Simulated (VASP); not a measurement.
# GW-BSE spectrum of C (Diamond), part 2 of 4

Wanted: the lowest vertical excitons of C (Diamond) and its absorption. The cell has space group Fd-3m. The start is a cell from a database of measured crystal structures.

VASP 6.6.1, plane waves and PAW; the level of theory is named at each step.

So far. Step 2 (Ground state): The cell has a gap of 4.13 eV on this mesh and a pressure of -18.3 GPa, which holds the misfit of the given cell and coordinates with this functional, and any error of cutoff, mesh and data sets. Step 3 (Empty bands): WAVECAR now holds 32 bands for 8 electrons. Its independent-particle dielectric tensor has xx, yy, zz = 6.0, 6.0, 6.0 on this mesh, which isn't tested for convergence in mesh or bands and lacks local fields.

### 4. G0W0

This step: G0W0 on LDA; plane waves and PAW (C_GW) (VASP 6.6.1).

G0W0 keeps orbitals and screening fixed and shifts each of the lowest NBANDSGW levels once. LWAVE keeps the quasiparticle levels in WAVECAR, and the W files hold the screened interaction for the next step.

Contents of INCAR:

```
SYSTEM = C
PREC = Accurate
ENCUT = 440
ISMEAR = 0
SIGMA = 0.01
LREAL = .FALSE.
GGA = CA
NBANDS = 32
ALGO = EVGW0
NELMGW = 1
ENCUTGW = 100
NOMEGA = 48
PRECFOCK = Fast
NBANDSGW = 16
LWAVE = .TRUE.
LCHARG = .FALSE.
```

Contents of POSCAR:

```
C
1.0
    0.0000000000      1.7833700000      1.7833700000
    1.7833700000      0.0000000000      1.7833700000
    1.7833700000      1.7833700000      0.0000000000
C
2
Direct
    0.7500000000      0.7500000000      0.7500000000
    0.5000000000      0.5000000000      0.5000000000
```

Contents of KPOINTS:

```
Automatic mesh
0
Gamma
12 12 12
0 0 0
```

Potentials, in the order of the species: C_GW (LDA family, release 64).

Launch:

```console
mpirun -np 8 vasp_std
```

Output:

```text
[banner, memory and clock lines left out]
running    8 mpi-ranks, on    1 nodes
 distrk:  each k-point on    8 cores,    1 groups
 distr:  one band on    1 cores,    8 groups

 POSCAR found type information on POSCAR C
 POSCAR found :  1 types and       2 ions
 [... a notice as in an earlier step ...]

|                                                                             |
|           W    W    AA    RRRRR   N    N  II  N    N   GGGG   !!!           |
|           W    W   A  A   R    R  NN   N  II  NN   N  G    G  !!!           |
|           W    W  A    A  R    R  N N  N  II  N N  N  G       !!!           |
|           W WW W  AAAAAA  RRRRR   N  N N  II  N  N N  G  GGG   !            |
|           WW  WW  A    A  R   R   N   NN  II  N   NN  G    G                |
|           W    W  A    A  R    R  N    N  II  N    N   GGGG   !!!           |
|                                                                             |
|     The default for ENCUTGWSOFT is different in this version of VASP.       |
|     please manually set ENCUTGWSOFT =100 in the INCAR file.                 |
|                                                                             |

 LDA part: xc-table for (Slater(with rela. corr.)+CA(PZ))
 , standard interpolation
 found WAVECAR, reading the header
 POSCAR, INCAR and KPOINTS ok, starting setup
 FFT: planning ... GRIDC
 FFT: planning ... GRID_SOFT
 FFT: planning ... GRID
 reading WAVECAR
 the WAVECAR file was read successfully
 initial charge from wavefunction
 available memory per node:     44.94 GB, setting MAXMEM to     46018

 The Fermi energy was updated, please check that it is located mid-gap
 values below the HOMO (VB) or above the LUMO (CB) will cause erroneous energies
 E-fermi :  11.8222

 calculate exact exchange contribution
 the WAVEDER file was read successfully
energies w=
    0.000    0.000    1.226    0.000    2.448    0.000    3.660    0.000
    4.857    0.000    6.038    0.000    7.200    0.000    8.340    0.000
    9.460    0.000   10.559    0.000   11.638    0.000   12.699    0.000
   13.746    0.000   14.780    0.000   15.804    0.000   16.823    0.000
   17.840    0.000   18.860    0.000   19.885    0.000   20.923    0.000
   21.977    0.000   23.053    0.000   24.157    0.000   25.298    0.000
   26.482    0.000   27.719    0.000   29.018    0.000   30.394    0.000
   31.859    0.000   33.432    0.000   35.133    0.000   36.988    0.000
   39.029    0.000   41.296    0.000   43.840    0.000   46.729    0.000
   50.047    0.000   53.915    0.000   58.495    0.000   64.015    0.000
   70.812    0.000   79.397    0.000   90.589    0.000  105.780    0.000
  127.549    0.000  161.274    0.000  220.324    0.000  349.714    0.000
 responsefunction array rank=      32
 LDA part: xc-table for (Slater(with rela. corr.)+CA(PZ))
 , standard interpolation

 min. memory requirement per mpi rank    335.8 MB, per node   2686.2 MB

 allocating   6 responsefunctions rank=    32
 shmem allocating  48 responsefunctions rank=    32
 response function shared by NCSHMEM nodes    1
 Doing            6  frequencies on each core in blocks of           48
NQ=   1    0.0000    0.0000    0.0000,
|.........|.........|.........|.........|.........|.........|.........|.........
 performed        460000 updates of chi_q(r,r)
 total number of BLAS operations          2.69 Gflops
NQ=   2    0.0833    0.0000    0.0000,
|.........|.........|.........|.........|.........|.........|.........|.........
 performed       1318000 updates of chi_q(r,r)
 total number of BLAS operations          6.64 Gflops
NQ=   3    0.1667    0.0000    0.0000,
|.........|.........|.........|.........|.........|.........|.........|.........
 performed       2176000 updates of chi_q(r,r)
 total number of BLAS operations         10.60 Gflops
NQ=   4    0.2500    0.0000    0.0000,
|.........|.........|.........|.........|.........|.........|.........|.........
 performed       3034000 updates of chi_q(r,r)
 total number of BLAS operations         14.55 Gflops
NQ=   5    0.3333    0.0000    0.0000,
|.........|.........|.........|.........|.........|.........|.........|.........
 performed       3892000 updates of chi_q(r,r)
 total number of BLAS operations         19.93 Gflops
NQ=   6    0.4167    0.0000    0.0000,
|.........|.........|.........|.........|.........|.........|.........|.........
 performed       4750000 updates of chi_q(r,r)
 total number of BLAS operations         23.25 Gflops
NQ=   7    0.5000    0.0000    0.0000,
|.........|.........|.........|.........|.........|.........|.........|.........
 performed       5427000 updates of chi_q(r,r)
 total number of BLAS operations         25.88 Gflops
NQ=   8    0.0833    0.0833    0.0000,
|.........|.........|.........|.........|.........|.........|.........|.........
 performed       6240000 updates of chi_q(r,r)
 total number of BLAS operations         29.32 Gflops
NQ=   9    0.1667    0.0833    0.0000,
|.........|.........|.........|.........|.........|.........|.........|.........
 performed       7788000 updates of chi_q(r,r)
 total number of BLAS operations         35.32 Gflops
NQ=  10    0.2500    0.0833    0.0000,
|.........|.........|.........|.........|.........|.........|.........|.........
 performed       9336000 updates of chi_q(r,r)
 total number of BLAS operations         41.31 Gflops
NQ=  11    0.3333    0.0833    0.0000,
|.........|.........|.........|.........|.........|.........|.........|.........
 performed      10884000 updates of chi_q(r,r)
 total number of BLAS operations         47.86 Gflops
NQ=  12    0.4167    0.0833    0.0000,
|.........|.........|.........|.........|.........|.........|.........|.........
 performed      12432000 updates of chi_q(r,r)
 total number of BLAS operations         55.00 Gflops
NQ=  13    0.5000    0.0833    0.0000,
|.........|.........|.........|.........|.........|.........|.........|.........
 performed      13980000 updates of chi_q(r,r)
 total number of BLAS operations         63.37 Gflops
NQ=  14   -0.4167    0.0833    0.0000,
|.........|.........|.........|.........|.........|.........|.........|.........
 performed      15528000 updates of chi_q(r,r)
 total number of BLAS operations         71.74 Gflops
NQ=  15   -0.3333    0.0833    0.0000,
|.........|.........|.........|.........|.........|.........|.........|.........
 performed      17076000 updates of chi_q(r,r)
 total number of BLAS operations         80.12 Gflops
NQ=  16   -0.2500    0.0833    0.0000,
|.........|.........|.........|.........|.........|.........|.........|.........
 performed      18624000 updates of chi_q(r,r)
 total number of BLAS operations         87.25 Gflops
[...]
total number of BLAS operations        225.24 Gflops
NQ=  37    0.5000    0.3333    0.0000,
|.........|.........|.........|.........|.........|.........|.........|.........
 performed      47796000 updates of chi_q(r,r)
 total number of BLAS operations        232.98 Gflops
NQ=  38   -0.4167    0.3333    0.0000,
|.........|.........|.........|.........|.........|.........|.........|.........
 performed      49344000 updates of chi_q(r,r)
 total number of BLAS operations        241.36 Gflops
NQ=  39   -0.3333    0.3333    0.0000,
|.........|.........|.........|.........|.........|.........|.........|.........
 performed      50515000 updates of chi_q(r,r)
 total number of BLAS operations        247.69 Gflops
NQ=  40    0.4167    0.4167    0.0000,
|.........|.........|.........|.........|.........|.........|.........|.........
 performed      51328000 updates of chi_q(r,r)
 total number of BLAS operations        251.13 Gflops
NQ=  41    0.5000    0.4167    0.0000,
|.........|.........|.........|.........|.........|.........|.........|.........
 performed      52876000 updates of chi_q(r,r)
 total number of BLAS operations        257.69 Gflops
NQ=  42   -0.4167    0.4167    0.0000,
|.........|.........|.........|.........|.........|.........|.........|.........
 performed      54047000 updates of chi_q(r,r)
 total number of BLAS operations        263.08 Gflops
NQ=  43    0.5000    0.5000    0.0000,
|.........|.........|.........|.........|.........|.........|.........|.........
 performed      54653000 updates of chi_q(r,r)
 total number of BLAS operations        265.43 Gflops
NQ=  44    0.2500    0.1667    0.0833,
|.........|.........|.........|.........|.........|.........|.........|.........
 performed      56363000 updates of chi_q(r,r)
 total number of BLAS operations        271.46 Gflops
NQ=  45    0.3333    0.1667    0.0833,
|.........|.........|.........|.........|.........|.........|.........|.........
 performed      58519000 updates of chi_q(r,r)
 total number of BLAS operations        280.59 Gflops
NQ=  46    0.4167    0.1667    0.0833,
|.........|.........|.........|.........|.........|.........|.........|.........
 performed      60675000 updates of chi_q(r,r)
 total number of BLAS operations        291.37 Gflops
NQ=  47    0.5000    0.1667    0.0833,
|.........|.........|.........|.........|.........|.........|.........|.........
 performed      62831000 updates of chi_q(r,r)
 total number of BLAS operations        304.90 Gflops
NQ=  48   -0.4167    0.1667    0.0833,
|.........|.........|.........|.........|.........|.........|.........|.........
 performed      64438000 updates of chi_q(r,r)
 total number of BLAS operations        314.98 Gflops
NQ=  49    0.3333    0.2500    0.0833,
|.........|.........|.........|.........|.........|.........|.........|.........
 performed      66148000 updates of chi_q(r,r)
 total number of BLAS operations        322.22 Gflops
NQ=  50    0.4167    0.2500    0.0833,
|.........|.........|.........|.........|.........|.........|.........|.........
 performed      68304000 updates of chi_q(r,r)
 total number of BLAS operations        332.16 Gflops
NQ=  51    0.5000    0.2500    0.0833,
|.........|.........|.........|.........|.........|.........|.........|.........
 performed      70460000 updates of chi_q(r,r)
 total number of BLAS operations        343.82 Gflops
NQ=  52   -0.4167    0.2500    0.0833,
|.........|.........|.........|.........|.........|.........|.........|.........
 performed      72616000 updates of chi_q(r,r)
 total number of BLAS operations        357.35 Gflops
NQ=  53   -0.3333    0.2500    0.0833,
|.........|.........|.........|.........|.........|.........|.........|.........
 performed      74772000 updates of chi_q(r,r)
 total number of BLAS operations        370.87 Gflops
NQ=  54   -0.2500    0.2500    0.0833,
|.........|.........|.........|.........|.........|.........|.........|.........
 performed      76928000 updates of chi_q(r,r)
 total number of BLAS operations        382.53 Gflops
NQ=  55   -0.1667    0.2500    0.0833,
|.........|.........|.........|.........|.........|.........|.........|.........
 performed      78535000 updates of chi_q(r,r)
 total number of BLAS operations        390.57 Gflops
NQ=  56    0.4167    0.3333    0.0833,
|.........|.........|.........|.........|.........|.........|.........|.........
 performed      80245000 updates of chi_q(r,r)
 total number of BLAS operations        399.12 Gflops
NQ=  57    0.5000    0.3333    0.0833,
|.........|.........|.........|.........|.........|.........|.........|.........
 performed      82401000 updates of chi_q(r,r)
 total number of BLAS operations        410.79 Gflops
NQ=  58   -0.4167    0.3333    0.0833,
|.........|.........|.........|.........|.........|.........|.........|.........
 performed      84557000 updates of chi_q(r,r)
 total number of BLAS operations        423.36 Gflops
NQ=  59   -0.3333    0.3333    0.0833,
|.........|.........|.........|.........|.........|.........|.........|.........
 performed      86713000 updates of chi_q(r,r)
 total number of BLAS operations        436.89 Gflops
NQ=  60   -0.2500    0.3333    0.0833,
|.........|.........|.........|.........|.........|.........|.........|.........
 performed      88320000 updates of chi_q(r,r)
 total number of BLAS operations        446.26 Gflops
NQ=  61    0.5000    0.4167    0.0833,
|.........|.........|.........|.........|.........|.........|.........|.........
 performed      90030000 updates of chi_q(r,r)
 total number of BLAS operations        454.81 Gflops
NQ=  62   -0.4167    0.4167    0.0833,
|.........|.........|.........|.........|.........|.........|.........|.........
 performed      92186000 updates of chi_q(r,r)
 total number of BLAS operations        466.48 Gflops
NQ=  63   -0.3333    0.4167    0.0833,
|.........|.........|.........|.........|.........|.........|.........|.........
 performed      93793000 updates of chi_q(r,r)
 total number of BLAS operations        474.52 Gflops
NQ=  64   -0.4167    0.5000    0.0833,
|.........|.........|.........|.........|.........|.........|.........|.........
 performed      94966000 updates of chi_q(r,r)
 total number of BLAS operations        480.86 Gflops
NQ=  65    0.5000    0.3333    0.1667,
|.........|.........|.........|.........|.........|.........|.........|.........
 performed      96676000 updates of chi_q(r,r)
 total number of BLAS operations        490.83 Gflops
NQ=  66   -0.4167    0.3333    0.1667,
|.........|.........|.........|.........|.........|.........|.........|.........
 performed      98832000 updates of chi_q(r,r)
 total number of BLAS operations        505.34 Gflops
NQ=  67   -0.3333    0.3333    0.1667,
|.........|.........|.........|.........|.........|.........|.........|.........
 performed     100439000 updates of chi_q(r,r)
 total number of BLAS operations        516.92 Gflops
NQ=  68   -0.4167    0.4167    0.1667,
|.........|.........|.........|.........|.........|.........|.........|.........
 performed     102149000 updates of chi_q(r,r)
 total number of BLAS operations        528.42 Gflops
NQ=  69   -0.3333    0.4167    0.1667,
|.........|.........|.........|.........|.........|.........|.........|.........
 performed     104305000 updates of chi_q(r,r)
 total number of BLAS operations        541.95 Gflops
NQ=  70   -0.2500    0.4167    0.1667,
|.........|.........|.........|.........|.........|.........|.........|.........
 performed     105912000 updates of chi_q(r,r)
 total number of BLAS operations        552.77 Gflops
NQ=  71   -0.3333    0.5000    0.1667,
|.........|.........|.........|.........|.........|.........|.........|.........
 performed     107085000 updates of chi_q(r,r)
 total number of BLAS operations        560.13 Gflops
NQ=  72   -0.2500    0.5000    0.2500,
|.........|.........|.........|.........|.........|.........|.........|.........
 performed     107891000 updates of chi_q(r,r)
 total number of BLAS operations        565.19 Gflops
 resolving degeneracies of screened two electron integrals

 calculate QP shifts <psi_nk| G(iteration)W_0 |psi_nk>: iteration 1
 writing wavefunctions
 entering main loop
```

The job ended after 3.1 min (8 MPI ranks of Intel Xeon 6975P-C (Granite Rapids), shared host; peak memory 2.6 GiB).

From OUTCAR (step 4):

```text
 Found     72 irreducible k-points:

   k-points           NKPTS =     72   k-points in BZ     NKDIM =   1728   number of bands    NBANDS=     32

   NELECT =       8.0000    total number of electrons

 E-fermi :  11.8222

 QP shifts <psi_nk| G(iteration)W_0 |psi_nk>: iteration 1
 for sc-GW calculations column KS-energies equals QP-energies in previous step
 and V_xc(KS)=  KS-energies - (<T + V_ion + V_H > + <T+V_H+V_ion>^1  + <V_x>^1)
 k-point   1 :       0.0000    0.0000    0.0000
  band No.  KS-energies  QP-energies   sigma(KS)   V_xc(KS)     V^pw_x(r,r')   Z            occupation Imag(sigma)
      1     -11.5541     -12.8740     -16.5276     -14.7771     -25.3287       0.7540       2.0000       1.4746
      2       9.7586       9.7976     -16.9409     -16.9880     -19.0177       0.8281       2.0000       0.0715
      3       9.7586       9.7976     -16.9409     -16.9880     -19.0177       0.8281       2.0000       0.0715
      4       9.7586       9.7976     -16.9409     -16.9880     -19.0177       0.8281       2.0000       0.0715
      5      15.3053      16.9321     -13.8156     -15.7851      -9.4291       0.8260       0.0000      -0.1010
      6      15.3053      16.9321     -13.8156     -15.7851      -9.4291       0.8260       0.0000      -0.1010
      7      15.3053      16.9321     -13.8156     -15.7851      -9.4291       0.8260       0.0000      -0.1010
      8      23.3127      24.6789     -14.5074     -16.2645      -7.7090       0.7776       0.0000      -0.2502
    ...

 k-point   2 :       0.0833    0.0000    0.0000
  band No.  KS-energies  QP-energies   sigma(KS)   V_xc(KS)     V^pw_x(r,r')   Z            occupation Imag(sigma)
      1     -11.3622     -12.6732     -16.5266     -14.7904     -25.2797       0.7551       2.0000       1.4488
      2       8.5502       8.4635     -16.7598     -16.6546     -19.0887       0.8242       2.0000       0.0812
      3       9.4374       9.4524     -16.8802     -16.8984     -19.0192       0.8275       2.0000       0.0738
      4       9.4374       9.4524     -16.8802     -16.8984     -19.0192       0.8275       2.0000       0.0738
      5      15.7258      17.3833     -13.8714     -15.8816      -9.3824       0.8245       0.0000      -0.1053
      6      15.7258      17.3833     -13.8714     -15.8816      -9.3824       0.8245       0.0000      -0.1053
      7      16.0233      17.6492     -13.9709     -15.9431      -9.4876       0.8244       0.0000      -0.1065
      8      23.4448      24.8579     -14.4277     -16.2485      -7.5973       0.7761       0.0000      -0.2548
    ...

 k-point   3 :       0.1667    0.0000    0.0000
  band No.  KS-energies  QP-energies   sigma(KS)   V_xc(KS)     V^pw_x(r,r')   Z            occupation Imag(sigma)
      1     -10.7879     -12.0681     -16.5256     -14.8317     -25.1347       0.7558       2.0000       1.3714
      2       6.0509       5.6867     -16.6442     -16.1961     -19.7239       0.8127       2.0000       0.1120
      3       8.7428       8.6923     -16.8222     -16.7610     -19.1565       0.8244       2.0000       0.0803
      4       8.7428       8.6923     -16.8222     -16.7610     -19.1565       0.8244       2.0000       0.0803
      5      16.6393      18.3654     -13.8981     -16.0022      -9.1340       0.8204       0.0000      -0.1164
      6      16.6393      18.3654     -13.8981     -16.0022      -9.1340       0.8204       0.0000      -0.1164
      7      17.1453      18.7261     -14.0339     -15.9594      -9.2401       0.8210       0.0000      -0.1197
      8      23.8220      25.3675     -14.1620     -16.1543      -7.2383       0.7758       0.0000      -0.2689
    ...

[... 8 parts as in an earlier step ...]

[... 5 further parts left out ...]
```

This step gave:

```yaml
quasiparticle_gap_on_the_mesh: 5.214 eV
smallest_direct_quasiparticle_gap_on_the_mesh: 7.134 eV
gap_of_the_starting_orbitals_on_the_mesh: 4.127 eV
```

GW takes the gap from 4.127 to 5.214 eV. The value holds for 32 bands, ENCUTGW = 100 eV and this mesh, and isn't shown to be converged in them.

(Continued in part 3 of 4.)

[Lines on the potential files, build, host, timing and source positions are cut from VASP's logs without a mark.]

[Logs are printed without paths, hosts, clocks, repeated set-up lines and the standing remarks that a program may print on its own settings, such as how far it seeks lower states.]

[Hosts, paths, dates, database ids (printed as entryN), source tags and the programs' standing remarks are cut or masked in the printed files.]

[Pressures printed for these runs are not shown converged in the cutoff: they can be off by several GPa and have the wrong sign.]

[In band tables of VASP the shares of atoms and orbitals are scaled to a sum of 1 inside the atoms' spheres.]
